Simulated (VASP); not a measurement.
Computed with PBEsol GGA, VASP's PBE PAW potentials (set 64) (plane waves; VASP).

A VASP calculation is set up with these files.

File KPOINTS:
```
Automatic mesh
0
Gamma
12 12 12
0 0 0
```

### POSCAR
```
InN
1.0
  0.0000000000   2.4945657303   2.4945657303
  2.4945657303   0.0000000000   2.4945657303
  2.4945657303   2.4945657303   0.0000000000
In N
1 1
direct
  0.0050108922   0.0050108922  -0.0050108922
  0.2500000000   0.2500000000   0.2500000000
```

### INCAR
```
# general
SYSTEM  = InN
PREC    = Accurate
ENCUT   = 600
LREAL   = .FALSE.
LASPH   = .TRUE.

# electronic loop
EDIFF   = 1E-7
NELM    = 100
ALGO    = Normal
LMAXMIX = 4

# smearing
ISMEAR  = 1
SIGMA   = 0.1

# functional
GGA     = PS

# ions
ISIF    = 2

# output
LWAVE   = .FALSE.
LCHARG  = .FALSE.
```

POTCAR, in this order: In_d N (PBE.64 set). Program: vasp_std.

Unless said otherwise, spin-orbit coupling is left out, though it shifts the bands of the heavy elements here.

**Question.** Estimate the energy per atom (σ→0), largest force, band gap (on the k-mesh).

**Answer.** 
| Item | Value |
|---|---|
| energy per atom (σ→0) | -5.778 eV/atom |
| band gap (on the k-mesh) | 0.02 eV |
| largest force | 0.00907 Ry/bohr |

OSZICAR:
```
...
DAV:   8    -0.115605449737E+02    0.20115E-01   -0.91975E-02  8830   0.293E+00    0.557E-01
DAV:   9    -0.115561301627E+02    0.44148E-02   -0.78796E-03 12005   0.190E+00    0.211E-01
DAV:  10    -0.115563552600E+02   -0.22510E-03   -0.10296E-03  7830   0.346E-01    0.698E-02
DAV:  11    -0.115563543447E+02    0.91531E-06   -0.38502E-05 10843   0.916E-02    0.139E-02
DAV:  12    -0.115563541465E+02    0.19821E-06   -0.17675E-05  8725   0.473E-02    0.109E-02
DAV:  13    -0.115563533102E+02    0.83627E-06   -0.26666E-06 10790   0.301E-02    0.354E-03
DAV:  14    -0.115563532545E+02    0.55738E-07   -0.18306E-07  6164   0.434E-03
   1 F= -.11556353E+02 E0= -.11556388E+02  d E =0.105085E-03
```

The compound is InN in the zinc blende structure, a metastable form; wurtzite is the usual one. The In atom was moved off its site on purpose. The gap of 0.02 eV, read at Γ, is smaller than the smearing width of 0.1 eV and shouldn't be taken for InN's real gap: InN is a semiconductor, whose gap semilocal functionals such as PBEsol close. What is left at Γ is probably only the splitting of the otherwise degenerate valence top by the moved atom.
